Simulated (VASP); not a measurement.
# TaO3 (Pm-3m) in VASP: further runs, part 2 of 2

VASP 6.6.1.

## 3. Single point, PBEsol

This run uses another cell than the first one, of 12.83 Å³/atom.

Contents of INCAR:

```
ALGO = Normal ; EDIFF = 1E-6
ENCUT = 600 ; GGA = PS
GGA_COMPAT = F ; ISIF = 2
ISMEAR = 1 ; LASPH = T
LCHARG = T ; LELF = T
LREAL = F ; LVHAR = T
LWAVE = F ; NBANDS = 22
NELM = 120 ; PREC = Accurate
SIGMA = 0.1
```

Contents of KPOINTS:

```
k-points
0
Gamma
  5 5 5
```

Contents of POSCAR:

```
TaO3
1.0
    3.7157155885      0.0000000000      0.0000000000
    0.0000000000      3.7157155885      0.0000000000
    0.0000000000      0.0000000000      3.7157155885
Ta O
1 3
Direct
    0.0000000000      0.0000000000      0.0000000000
    0.5000000000      0.0000000000      0.0000000000
    0.0000000000      0.0000000000      0.5000000000
    0.0000000000      0.5000000000      0.0000000000
```

Potentials or basis: VASP PAW PBE potentials, release 64 (Ta_pv, O).

The run is started by

```bash
> cat potpaw_PBE.64/Ta_pv/POTCAR potpaw_PBE.64/O/POTCAR > POTCAR
> mpirun -np 1 vasp_std > vasp.out
```

OUTCAR:

```text
EDIFF = 1E-6
   ENCUT = 600
   GGA = PS
   ISIF = 2
   ISMEAR = 1
   LASPH = T
   LREAL = F
   NELM = 120
   PREC = Accurate

 ion  position               nearest neighbor table
   1  0.000  0.000  0.000-   2 1.86   3 1.86   4 1.86   3 1.86   4 1.86   2 1.86
   2  0.500  0.000  0.000-   1 1.86   1 1.86
   3  0.000  0.000  0.500-   1 1.86   1 1.86
   4  0.000  0.500  0.000-   1 1.86   1 1.86

[... 431 lines left out ...]

  FORCE on cell =-STRESS in cart. coord.  units (eV):
  Direction    XX          YY          ZZ          XY          YZ          ZX
  --------------------------------------------------------------------------------------
  -------------------------------------------------------------------------------------
  Total       14.8860931     14.8860931     14.8860931     -0.0000000      0.0000000     -0.0000000
  in kB      464.9046830    464.9046830    464.9046830     -0.0000000      0.0000000     -0.0000000
  external PRESSURE =     464.9046830 kB  Pullay stress =       0.0000000 kB

 VOLUME and BASIS-vectors are now :
 -----------------------------------------------------------------------------
  energy-cutoff  :      600.00
  volume of cell :       51.30
      direct lattice vectors                 reciprocal lattice vectors
     3.715715589  0.000000000  0.000000000     0.269127164  0.000000000  0.000000000
     0.000000000  3.715715589  0.000000000     0.000000000  0.269127164  0.000000000
     0.000000000  0.000000000  3.715715589     0.000000000  0.000000000  0.269127164

 POSITION                                       TOTAL-FORCE (eV/Angst)
 -----------------------------------------------------------------------------------
      0.00000      0.00000      0.00000         0.000000      0.000000      0.000000
      1.85786      0.00000      0.00000         0.000000      0.000000      0.000000
      0.00000      0.00000      1.85786         0.000000      0.000000      0.000000
      0.00000      1.85786      0.00000         0.000000      0.000000      0.000000
 -----------------------------------------------------------------------------------
    total drift:                                0.000000      0.000000      0.000000

  FREE ENERGIE OF THE ION-ELECTRON SYSTEM (eV)
  ---------------------------------------------------
  free  energy   TOTEN  =       -36.0105740464 eV

  energy  without entropy=      -36.0124945765  energy(sigma->0) =      -36.01121422
```

OSZICAR:

```text
N       E                     dE             d eps       ncg     rms          rms(c)
DAV:   1     0.247619666268E+03    0.24762E+03   -0.17246E+04   440   0.142E+03
DAV:   2    -0.277479744897E+02   -0.27537E+03   -0.26691E+03   584   0.387E+02
DAV:   3    -0.409523945485E+02   -0.13204E+02   -0.12853E+02   530   0.826E+01
DAV:   4    -0.410794365406E+02   -0.12704E+00   -0.12701E+00   518   0.898E+00
DAV:   5    -0.410809304500E+02   -0.14939E-02   -0.14939E-02   554   0.961E-01    0.492E+01
DAV:   6    -0.361278242741E+02    0.49531E+01   -0.17533E+01   482   0.352E+01    0.202E+01
DAV:   7    -0.360390605650E+02    0.88764E-01   -0.56456E-01   500   0.588E+00    0.116E+01
DAV:   8    -0.360125591761E+02    0.26501E-01   -0.55358E-02   482   0.240E+00    0.211E+00
DAV:   9    -0.360092416469E+02    0.33175E-02   -0.63288E-03   500   0.686E-01    0.269E-01
DAV:  10    -0.360104937411E+02   -0.12521E-02   -0.11839E-03   440   0.254E-01    0.239E-02
DAV:  11    -0.360105334119E+02   -0.39671E-04   -0.30858E-05   510   0.498E-02    0.299E-02
DAV:  12    -0.360105734912E+02   -0.40079E-04   -0.36689E-05   446   0.347E-02    0.548E-03
DAV:  13    -0.360105740464E+02   -0.55517E-06   -0.10920E-06   450   0.703E-03
   1 F= -.36010574E+02 E0= -.36011214E+02  d E =0.192053E-02
```

stdout:

```text
POSCAR found type information on POSCAR TaO
 POSCAR found :  2 types and       4 ions
 scaLAPACK will be used
 -----------------------------------------------------------------------------
|                                                                             |
|                                                                             |
|     You enforced a specific xc type in the INCAR file but a different       |
|     I HOPE YOU KNOW WHAT YOU ARE DOING!                                     |
|                                                                             |
 -----------------------------------------------------------------------------

 LDA part: xc-table for (Slater+PW92), standard interpolation
 POSCAR, INCAR and KPOINTS ok, starting setup
 FFT: planning ... GRIDC
 FFT: planning ... GRID_SOFT
 FFT: planning ... GRID
 WAVECAR not read
 entering main loop
```

Wall time 8 s (1 thread of Intel Xeon 8481C, shared host); peak memory 0.17 GiB.

Results:

```yaml
Free_energy: -36.0106 eV
Pressure: 46.5 GPa
Band_gap_on_the_k_mesh: zero (an odd number of electrons rules out a gap without spin polarisation)
```

Levels at points of the mesh, in eV from the Fermi level:
| k point | band 13 | band 14 | band 15 | band 16 | band 17 | band 18 |
| --- | --- | --- | --- | --- | --- | --- |
| (0.00, 0.00, 0.00) | 0.03 | 0.03 | 0.03 | 3.66 | 3.66 | 3.66 |

Caveat: the cell stands under pressure; the PAW data sets were made with another functional, which shifts forces and pressure a little; spin-orbit coupling is left out, which moves the levels of the heavy elements; an odd number of electrons without spin polarisation forces a metal; a magnetic or distorted state may lie lower.

## 4. Relaxation of cell and atoms, PBEsol, target pressure 45 GPa, at which the enthalpy is minimised

This run uses another cell than the first one, of 20.16 Å³/atom.

Contents of INCAR:

```
SYSTEM = TaO3
PREC = Accurate
ENCUT = 600
EDIFF = 1E-7
ISMEAR = 1
SIGMA = 0.1
LREAL = .FALSE.
LASPH = .TRUE.
NELM = 120
ALGO = Normal
ISIF = 3
LWAVE = .FALSE.
LCHARG = .FALSE.
GGA = PS
IBRION = 2
NSW = 80
EDIFFG = -0.03
PSTRESS = 450.0
GGA_COMPAT = .FALSE.
NELMIN = 4
```

Contents of KPOINTS:

```
Automatic mesh
0
G
  5 5 5
  0 0 0
```

Contents of POSCAR:

```
TaO3
1.0
    4.3200000000      0.0000000000      0.0000000000
    0.0000000000      4.3200000000      0.0000000000
    0.0000000000      0.0000000000      4.3200000000
Ta O
1 3
Direct
    0.0000000000      0.0000000000      0.0000000000
    0.5000000000      0.0000000000      0.0000000000
    0.0000000000      0.0000000000      0.5000000000
    0.0000000000      0.5000000000      0.0000000000
```

The run is started by

```bash
> cat potpaw_PBE.64/Ta_pv/POTCAR potpaw_PBE.64/O/POTCAR > POTCAR
> mpirun -np 1 vasp_std > vasp.out
```

Wall time 2 min (1 thread of Intel Xeon 8481C, shared host); peak memory 0.25 GiB.

The run converged. Its results:

| Quantity | Value |
| --- | --- |
| Free energy | -36.1233 eV |
| Relaxed volume | 12.88 Å³/atom |
| Relaxed cell | a = 3.721 Å, b = 3.721 Å, c = 3.721 Å, α = 90.00°, β = 90.00°, γ = 90.00° |
| Space group after relaxing (to 0.1 Å) | Pm-3m (No. 221) |
| Energy change on relaxing (the run minimises the enthalpy) | -351.8 meV/atom |
| Ionic steps | 7 |
| Pressure after relaxing | 45.1 GPa |
| Band gap on the k mesh | zero (an odd number of electrons rules out a gap without spin polarisation) |

The path:
```
step  energy change (eV)  largest force (eV/Å)  pressure (GPa)  volume (Å³)
   1              0.0000                0.0000          -30.31        80.62
   2            240.2200                0.0000         5562.33        12.90
   3             -2.2354                0.0000          -14.51        65.90
   4             -2.4889                0.0000           -3.99        61.67
   5             -0.6557                0.0000           63.59        49.28
   6             -1.5398                0.0000           41.69        52.00
   7             -1.4073                0.0000           45.14        51.51
```

Final structure:
```
CELL_PARAMETERS angstrom
3.72080 0.00000 0.00000
0.00000 3.72080 0.00000
0.00000 0.00000 3.72080
ATOMIC_POSITIONS crystal
Ta 0.00000 0.00000 0.00000
O 0.50000 0.00000 0.00000
O 0.00000 0.00000 0.50000
O 0.00000 0.50000 0.00000
```

Levels at points of the mesh, in eV from the Fermi level:
```tsv
k point	band 13	band 14	band 15	band 16	band 17	band 18
(0.00, 0.00, 0.00)	0.03	0.03	0.03	3.66	3.66	3.66
```

Caveat: the cell is relaxed towards a set pressure, so the run minimises the enthalpy, not the energy; the volume moved by over 15 % at a fixed basis, so the end points are rough; the PAW data sets were made with another functional, which shifts forces and pressure a little; spin-orbit coupling is left out, which moves the levels of the heavy elements; an odd number of electrons without spin polarisation forces a metal; a magnetic or distorted state may lie lower.

## 5. Single point, PBEsol

This run uses another cell than the first one, of 13.41 Å³/atom.

Contents of INCAR:

```
ALGO = Normal ; EDIFF = 1E-6
ENCUT = 600 ; GGA = PS
GGA_COMPAT = F ; ISIF = 2
ISMEAR = 1 ; LASPH = T
LCHARG = F ; LREAL = F
LWAVE = F ; NBANDS = 22
NELM = 120 ; PREC = Accurate
SIGMA = 0.1
```

Contents of KPOINTS:

```
k-points
0
Gamma
  5 5 5
```

Contents of POSCAR:

```
TaO3
1.0
    3.7714484713      0.0000000000      0.0000000000
    0.0000000000      3.7714484713      0.0000000000
    0.0000000000      0.0000000000      3.7714484713
Ta O
1 3
Direct
    0.0000000000      0.0000000000      0.0000000000
    0.5000000000      0.0000000000      0.0000000000
    0.0000000000      0.0000000000      0.5000000000
    0.0000000000      0.5000000000      0.0000000000
```

The run is started by

```bash
> cat potpaw_PBE.64/Ta_pv/POTCAR potpaw_PBE.64/O/POTCAR > POTCAR
> mpirun -np 1 vasp_std > vasp.out
```

Run time: 14 s. Hardware: 1 thread of Intel Xeon 8481C, shared host; peak memory 0.17 GiB.

The run converged. Its results:

- Free energy: -36.5793 eV
- Pressure: 31.0 GPa
- Band gap on the k mesh: zero (an odd number of electrons rules out a gap without spin polarisation)

Levels at points of the mesh, in eV from the Fermi level:
| k point | band 12 | band 13 | band 14 | band 15 | band 16 | band 17 | band 18 | band 19 |
| --- | --- | --- | --- | --- | --- | --- | --- | --- |
| (0.00, 0.00, 0.00) | -0.56 | -0.02 | -0.02 | -0.02 | 3.59 | 3.59 | 3.59 | 7.44 |

Caveat: the cell stands under pressure; the PAW data sets were made with another functional, which shifts forces and pressure a little; spin-orbit coupling is left out, which moves the levels of the heavy elements; an odd number of electrons without spin polarisation forces a metal; a magnetic or distorted state may lie lower.

## 6. Overview

| task | cell | gap on the mesh (eV) | pressure (GPa) |
| --- | --- | --- | --- |
| single point | a = 3.837 Å, 4 atoms | none | 15.7 |
| single point | a = 3.716 Å, 4 atoms | none | 46.5 |
| relaxation of cell and atoms | relaxed to 45 GPa from a = 4.320 Å, 4 atoms | none | 45.1 |
| single point | a = 3.771 Å, 4 atoms | none | 31.0 |

Alike in all rows: level PBEsol; potentials or basis VASP PAW PBE potentials, release 64 (Ta_pv, O); no spin polarisation; k mesh 5 × 5 × 5; cutoff (eV) 600; smearing methfessel-paxton 0.1 eV.

Caveats: the PAW data sets were made with another functional, which shifts forces and pressure a little; spin-orbit coupling is left out, which moves the levels of the heavy elements; an odd number of electrons without spin polarisation forces a metal; a magnetic or distorted state may lie lower; the cell stands under pressure (at least some runs); the cell is relaxed towards a set pressure, so the run minimises the enthalpy, not the energy (at least some runs); the volume moved by over 15 % at a fixed basis, so the end points are rough (at least some runs).

Absolute energies hang on the potentials; compare differences alone.
